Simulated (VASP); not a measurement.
A 63-atom supercell of ZnSe (zinc blende) holds Se vacancy in charge state -1. It is relaxed twice, with the total moment held at 1 and at 3 μB. All values below come from PBE GGA, VASP's PBE PAW potentials (set 64) (plane waves; VASP 6.6.1). Numerical set-up: PREC = Normal, LREAL = Auto, ISYM = 0, NELECT = 571.0, EDIFF = 1E-5, 400 eV cut-off, 1×1×1 Γ-centred mesh, Gaussian smearing of 0.050 eV, potentials Zn Se.

The cell is charged, with a uniform compensating background. The supercell is sampled at Γ alone, which is coarse: total energies, pressure and levels can be off, energies of defects by several tenths of an eV.

Problem. Which spin state lies lower, and by how much?

Solution. The state with 1 μB lies lower, by 1.74 eV.

The cell is a supercell with a defect, built from ZnSe (zinc blende).
